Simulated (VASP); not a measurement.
# TcRh3 (Pm-3m) in VASP: relaxation of volume and atoms at fixed shape with r2SCAN

Aim: the relaxation of volume and atoms at fixed shape of TcRh3 with r2SCAN.

All numbers are computed with VASP 6.6.1; they aren't measurements. Logs are shortened: lines on timing, memory, paths and dates and some standing lists are left out, and cuts for length are marked.

## 1. The cell of the first run

It takes space group Pm-3m (No. 221, cubic). Conventional cell: a = 3.812 Å, b = 3.812 Å, c = 3.812 Å, α = 90.00°, β = 90.00°, γ = 90.00°. Tc (site symmetry m-3m) has 12 Rh at 2.70 Å within 3.6 Å. Rh (site symmetry 4/mmm) has 4 Tc at 2.70 Å and 8 Rh at 2.70 Å within 3.6 Å.

## 2. Relaxation of volume and atoms at fixed shape, r2SCAN

File POSCAR:

```
TcRh3
1.0
    3.8125000000      0.0000000000      0.0000000000
    0.0000000000      3.8125000000      0.0000000000
    0.0000000000      0.0000000000      3.8125000000
Tc Rh
1 3
Direct
    0.0000000000      0.0000000000      0.0000000000
    0.0000000000      0.5000000000      0.5000000000
    0.5000000000      0.0000000000      0.5000000000
    0.5000000000      0.5000000000      0.0000000000
```

File INCAR.step1:

```
ALGO = Normal
EDIFF = 1E-4
ENCUT = 600
GGA = PE
ISMEAR = 0
LASPH = True
LCHARG = False
LREAL = False
LWAVE = True
NELM = 60
PREC = Accurate
SIGMA = 0.05
```

File INCAR.step2:

```
ALGO = Normal
EDIFF = 1E-7
EDIFFG = -0.03
ENCUT = 600
IBRION = 2
ISIF = 8
ISMEAR = 0
ISTART = 1
LASPH = True
LCHARG = False
LMIXTAU = True
LREAL = False
LWAVE = False
METAGGA = R2SCAN
NELM = 60
NSW = 80
PREC = Accurate
SIGMA = 0.05
```

File KPOINTS:

```
k-points
0
Gamma
  7 7 7
```

Potentials or basis: VASP PAW PBE potentials, release 64 (Tc_pv, Rh_pv).

Run with:

```sh
cat potpaw_PBE.64/Tc_pv/POTCAR potpaw_PBE.64/Rh_pv/POTCAR > POTCAR
cp INCAR.step1 INCAR
mpirun -np 1 vasp_std > vasp.out
cp INCAR.step2 INCAR
mpirun -np 1 vasp_std > vasp.out
```

OUTCAR:

```text
EDIFF = 1E-7
   EDIFFG = -0.03
   ENCUT = 600
   IBRION = 2
   ISIF = 8
   ISMEAR = 0
   ISTART = 1
   LASPH = True
   LREAL = False
   METAGGA = R2SCAN
   NELM = 60
   NSW = 80
   PREC = Accurate

 ion  position               nearest neighbor table
   1  0.000  0.000  0.000-   2 2.70   3 2.70   4 2.70   2 2.70   3 2.70   2 2.70   4 2.70   2 2.70
                             3 2.70   4 2.70   3 2.70   4 2.70
   2  0.000  0.500  0.500-   1 2.70   3 2.70   4 2.70   1 2.70   4 2.70   1 2.70   3 2.70   1 2.70
                             3 2.70   4 2.70   4 2.70   3 2.70
   3  0.500  0.000  0.500-   1 2.70   2 2.70   4 2.70   1 2.70   4 2.70   2 2.70   4 2.70   4 2.70
                             1 2.70   2 2.70   1 2.70   2 2.70
   4  0.500  0.500  0.000-   1 2.70   2 2.70   3 2.70   2 2.70   3 2.70   1 2.70   3 2.70   3 2.70
                             1 2.70   2 2.70   2 2.70   1 2.70

  LATTYP: Found a simple cubic cell.
 ALAT       =     3.8125000000

  Lattice vectors:

 A1 = (   3.8125000000,   0.0000000000,   0.0000000000)
 A2 = (   0.0000000000,   3.8125000000,   0.0000000000)
 A3 = (   0.0000000000,   0.0000000000,   3.8125000000)

Analysis of symmetry for initial positions (statically):
=====================================================================
 Subroutine PRICEL returns:
 Original cell was already a primitive cell.

 Routine SETGRP: Setting up the symmetry group for a
 simple cubic supercell.

 Subroutine GETGRP returns: Found 48 space group operations
 (whereof 48 operations were pure point group operations)
 out of a pool of 48 trial point group operations.

The static configuration has the point symmetry O_h .

Analysis of symmetry for dynamics (positions and initial velocities):
=====================================================================
 Subroutine PRICEL returns:
 Original cell was already a primitive cell.

 Routine SETGRP: Setting up the symmetry group for a
 simple cubic supercell.

 Subroutine GETGRP returns: Found 48 space group operations
 (whereof 48 operations were pure point group operations)
 out of a pool of 48 trial point group operations.

The dynamic configuration has the point symmetry O_h .

 Subroutine INISYM returns: Found 48 space group operations
 (whereof 48 operations are pure point group operations),
 and found     1 'primitive' translations

----------------------------------------------------------------------------------------

                                     Primitive cell

  volume of cell :      55.4153

  direct lattice vectors                    reciprocal lattice vectors
     3.812500000  0.000000000  0.000000000     0.262295082  0.000000000  0.000000000
     0.000000000  3.812500000  0.000000000     0.000000000  0.262295082  0.000000000
     0.000000000  0.000000000  3.812500000     0.000000000  0.000000000  0.262295082

  length of vectors
     3.812500000  3.812500000  3.812500000     0.262295082  0.262295082  0.262295082

  position of ions in fractional coordinates (direct lattice)
     0.000000000  0.000000000  0.000000000
     0.000000000  0.500000000  0.500000000
     0.500000000  0.000000000  0.500000000
     0.500000000  0.500000000  0.000000000

  ion indices of the primitive-cell ions
   primitive index   ion index
                 1           1
                 2           2
                 3           3
                 4           4

----------------------------------------------------------------------------------------

 KPOINTS: k-points

Automatic generation of k-mesh.
 Grid dimensions read from file:
 generate k-points for:    7    7    7

 Generating k-lattice:

  Cartesian coordinates                     Fractional coordinates (reciprocal lattice)
     0.037470726  0.000000000  0.000000000     0.142857143  0.000000000  0.000000000
     0.000000000  0.037470726  0.000000000     0.000000000  0.142857143  0.000000000
     0.000000000  0.000000000  0.037470726     0.000000000  0.000000000  0.142857143

  Length of vectors
     0.037470726  0.037470726  0.037470726

  Shift w.r.t. Gamma in fractional coordinates (k-lattice)
     0.000000000  0.000000000  0.000000000

 Subroutine IBZKPT returns following result:
 ===========================================

 Found     20 irreducible k-points:

 Following reciprocal coordinates:
            Coordinates               Weight
  0.000000  0.000000  0.000000      1.000000
  0.142857  0.000000  0.000000      6.000000
  0.285714  0.000000  0.000000      6.000000
  0.428571  0.000000  0.000000      6.000000
  0.142857  0.142857  0.000000     12.000000
  0.285714  0.142857  0.000000     24.000000
[... 12 lines left out ...]
  0.428571  0.428571  0.285714     24.000000
  0.428571  0.428571  0.428571      8.000000
   k-points           NKPTS =     20   k-points in BZ     NKDIM =     20   number of bands    NBANDS=     34
   number of dos      NEDOS =    301   number of ions     NIONS =      4
   total plane-waves  NPLWV =  27000
   dimension x,y,z NGX =    30 NGY =   30 NGZ =   30
   dimension x,y,z NGXF=    60 NGYF=   60 NGZF=   60
   ions per type =               1   3
   NGX,Y,Z   is equivalent  to a cutoff of  13.08, 13.08, 13.08 a.u.
   NGXF,Y,Z  is equivalent  to a cutoff of  26.16, 26.16, 26.16 a.u.
 SYSTEM =  unknown system
   PREC   = accura    normal or accurate (medium, high low for compatibility)
   ISTART =      1    job   : 0-new  1-cont  2-samecut
   ICHARG =      0    charge: 1-file 2-atom 10-const
   ISPIN  =      1    spin polarized calculation?
   LNONCOLLINEAR =      F non collinear calculations
   LSORBIT =      F    spin-orbit coupling
   LASPH  =      T    aspherical Exc in radial PAW
   ENCUT  =  600.0 eV  44.10 Ry    6.64 a.u.   7.61  7.61  7.61*2*pi/ulx,y,z
   NELM   =     60;   NELMIN=  2; NELMDL=  0     # of ELM steps
   EDIFF  = 0.1E-06   stopping-criterion for ELM
   LREAL  =      F    real-space projection
   EDIFFG = -.3E-01   stopping-criterion for IOM
   NSW    =     80    number of steps for IOM
   IBRION =      2    ionic relax: 0-MD 1-quasi-New 2-CG
   NFREE  =      1    steps in history (QN), initial steepest desc. (CG)
   ISIF   =      8    stress and relaxation
   ISYM   =      2    0-nonsym 1-usesym 2-fastsym
   POTIM  = 0.5000    time-step for ionic-motion
   TEBEG  =    0.0;   TEEND  =   0.0 temperature during run
   PSTRESS=    0.0 pullay stress
   NELECT =      58.0000    total number of electrons
   NUPDOWN=      -1.0000    fix difference up-down
   EMIN   =  10.00;   EMAX   =-10.00  energy-range for DOS
   EFERMI =   0.00;   METHOD = LEGACY
   ISMEAR =     0;   SIGMA  =   0.05  broadening in eV -4-tet -1-fermi 0-gaus
   EFERMI_NEDOS =   21; number of points for ismear=-14 and -15
   IALGO  =     38    algorithm
   IMIX   =      4    mixing-type and parameters
     AMIX     =   0.40;   BMIX     =  1.00
     AMIX_MAG =   1.60;   BMIX_MAG =  1.00
  volume/ion in A,a.u.               =      13.85        93.49
  Fermi-wavevector in a.u.,A,eV,Ry     =   1.662166  3.141038 37.590104  2.762795
  Thomas-Fermi vector in A             =   2.749103
   LORBIT       =      0    0 simple, 1 ext, 2 COOP (PROOUT), +10 PAW based schemes
   METAGGA = R2SCAN    functional components
   LHFCALC =     F    Hartree Fock is set to
   AEXX    =    0.0000 exact exchange contribution
   IVDW    =     0    specifies the selected vdW correction
   LEPSILON=     F    determine dielectric tensor
   LRPA    =     F    only Hartree local field effects (RPA)
 conjugate gradient relaxation of ions
 non-spin polarized calculation
 Gauss-broadening in eV      SIGMA  =   0.05
  energy-cutoff  :      600.00
  volume of cell :       55.42
 maximum number of plane-waves:      1870
   NGX = 15   NGY = 15   NGZ = 15

--------------------------------------- Ionic step        1  -------------------------------------------

 number of electron      58.0000014 magnetization

 Free energy of the ion-electron system (eV)
  ---------------------------------------------------
  ext. energy  EPLUGINS =         0.00000000
  ---------------------------------------------------
  free energy    TOTEN  =       -98.52984296 eV

  energy without entropy =      -98.52361366  energy(sigma->0) =      -98.52672831

------------------------ aborting loop because EDIFF is reached ----------------------------------------

  FORCE on cell =-STRESS in cart. coord.  units (eV):
  Direction    XX          YY          ZZ          XY          YZ          ZX
  --------------------------------------------------------------------------------------
  -------------------------------------------------------------------------------------
  Total       -0.2413422     -0.2413422     -0.2413422     -0.0000000     -0.0000000      0.0000000
  in kB       -6.9777320     -6.9777320     -6.9777320     -0.0000000     -0.0000000      0.0000000
  external PRESSURE =      -6.9777320 kB  Pullay stress =       0.0000000 kB

 VOLUME and BASIS-vectors are now :
 -----------------------------------------------------------------------------
  energy-cutoff  :      600.00
  volume of cell :       55.42
      direct lattice vectors                 reciprocal lattice vectors
     3.812500000  0.000000000  0.000000000     0.262295082  0.000000000  0.000000000
     0.000000000  3.812500000  0.000000000     0.000000000  0.262295082  0.000000000
     0.000000000  0.000000000  3.812500000     0.000000000  0.000000000  0.262295082

 POSITION                                       TOTAL-FORCE (eV/Angst)
 -----------------------------------------------------------------------------------
      0.00000      0.00000      0.00000         0.000000      0.000000      0.000000
      0.00000      1.90625      1.90625         0.000000      0.000000      0.000000
      1.90625      0.00000      1.90625         0.000000      0.000000      0.000000
      1.90625      1.90625      0.00000         0.000000      0.000000      0.000000
 -----------------------------------------------------------------------------------
    total drift:                                0.000000      0.000000     -0.000000

  FREE ENERGIE OF THE ION-ELECTRON SYSTEM (eV)
  ---------------------------------------------------
  free  energy   TOTEN  =       -98.5298429551 eV
[... 17 lines left out ...]
 VOLUME and BASIS-vectors are now :
 -----------------------------------------------------------------------------
  energy-cutoff  :      600.00
  volume of cell :       54.93
      direct lattice vectors                 reciprocal lattice vectors
     3.801402777  0.000000000  0.000000000     0.263060785  0.000000000  0.000000000
     0.000000000  3.801402777  0.000000000     0.000000000  0.263060785  0.000000000
     0.000000000  0.000000000  3.801402777     0.000000000  0.000000000  0.263060785

 POSITION                                       TOTAL-FORCE (eV/Angst)
 -----------------------------------------------------------------------------------
      0.00000      0.00000      0.00000         0.000000      0.000000      0.000000
      0.00000      1.90070      1.90070         0.000000      0.000000      0.000000
      1.90070      0.00000      1.90070         0.000000      0.000000      0.000000
      1.90070      1.90070      0.00000         0.000000      0.000000      0.000000
 -----------------------------------------------------------------------------------
    total drift:                                0.000000      0.000000     -0.000000

  FREE ENERGIE OF THE ION-ELECTRON SYSTEM (eV)
  ---------------------------------------------------
  free  energy   TOTEN  =       -98.5280522848 eV

  energy  without entropy=      -98.5218751366  energy(sigma->0) =      -98.52496371

--------------------------------------- Ionic step        3  -------------------------------------------

 number of electron      58.0000011 magnetization

 Free energy of the ion-electron system (eV)
  ---------------------------------------------------
  ext. energy  EPLUGINS =         0.00000000
  ---------------------------------------------------
  free energy    TOTEN  =       -98.53014177 eV

  energy without entropy =      -98.52392631  energy(sigma->0) =      -98.52703404

 E-fermi :  12.2943     XC(G=0): -15.2396

 val. band max:       12.2906548030   @ k =   0.4286   0.1429   0.1429
 cond. band min:      12.3262542696   @ k =   0.4286   0.4286   0.2857
 fundamental gap:      0.0355994666
 Fermi energy:        12.2943383562

 k-point     1 :       0.0000    0.0000    0.0000
  band No.  band energies     occupation
      1     -36.3019      2.00000
      2     -36.3019      2.00000
      3     -36.3019      2.00000
      4     -35.9940      2.00000
      5     -35.9940      2.00000
      6     -35.9940      2.00000
[... 26 lines left out ...]
     33      14.4498      0.00000
     34      15.6835      0.00000
[... 714 lines left out ...]
 VOLUME and BASIS-vectors are now :
 -----------------------------------------------------------------------------
  energy-cutoff  :      600.00
  volume of cell :       55.28
      direct lattice vectors                 reciprocal lattice vectors
     3.809438081  0.000000000  0.000000000     0.262505907  0.000000000  0.000000000
     0.000000000  3.809438081  0.000000000     0.000000000  0.262505907  0.000000000
     0.000000000  0.000000000  3.809438081     0.000000000  0.000000000  0.262505907

 POSITION                                       TOTAL-FORCE (eV/Angst)
 -----------------------------------------------------------------------------------
      0.00000      0.00000      0.00000         0.000000      0.000000      0.000000
      0.00000      1.90472      1.90472         0.000000      0.000000      0.000000
      1.90472      0.00000      1.90472         0.000000      0.000000      0.000000
      1.90472      1.90472      0.00000         0.000000      0.000000      0.000000
 -----------------------------------------------------------------------------------
    total drift:                                0.000000      0.000000     -0.000000

  FREE ENERGIE OF THE ION-ELECTRON SYSTEM (eV)
  ---------------------------------------------------
  free  energy   TOTEN  =       -98.5301417696 eV

  energy  without entropy=      -98.5239263065  energy(sigma->0) =      -98.52703404

 reached required accuracy - stopping structural energy minimisation
```

Wall time 2.9 min (1 thread of Intel Xeon 6975P-C (Granite Rapids), shared host); peak memory 0.19 GiB.

Results:

```yaml
Free_energy: -98.5301 eV
Relaxed_volume: 13.82 Å³/atom
Relaxed_cell: a = 3.809 Å, b = 3.809 Å, c = 3.809 Å, α = 90.00°, β = 90.00°, γ = 90.00°
Space_group_after_relaxing_to_0.1_Å: Pm-3m (No. 221)
Energy_gained_by_relaxing: 0.1 meV/atom
Ionic_steps: 3
Pressure_after_relaxing: 0.0 GPa
Band_gap_on_the_k_mesh: zero (bands 29 and 30 overlap by 1.94 eV)
```

The path:
| step | energy change (eV) | largest force (eV/Å) | pressure (GPa) | volume (Å³) |
| --- | --- | --- | --- | --- |
| 1 | 0.0000 | 0.0000 | -0.70 | 55.42 |
| 2 | 0.0018 | 0.0000 | 1.95 | 54.93 |
| 3 | -0.0003 | 0.0000 | 0.01 | 55.28 |

Final structure:
```cif
data_structure
_symmetry_space_group_name_H-M 'P 1'
_symmetry_Int_Tables_number 1
_cell_length_a 3.8094
_cell_length_b 3.8094
_cell_length_c 3.8094
_cell_angle_alpha 90.000
_cell_angle_beta 90.000
_cell_angle_gamma 90.000
_cell_volume 55.28
loop_
_atom_site_label
_atom_site_type_symbol
_atom_site_fract_x
_atom_site_fract_y
_atom_site_fract_z
_atom_site_occupancy
Tc1 Tc 0.00000 0.00000 0.00000 1
Rh1 Rh 0.00000 0.50000 0.50000 1
Rh2 Rh 0.50000 0.00000 0.50000 1
Rh3 Rh 0.50000 0.50000 0.00000 1
```

Caveat: the PAW data sets were made with another functional, which shifts forces and pressure a little.

The gap in the log of VASP goes by the Fermi energy; the results here count the filled bands.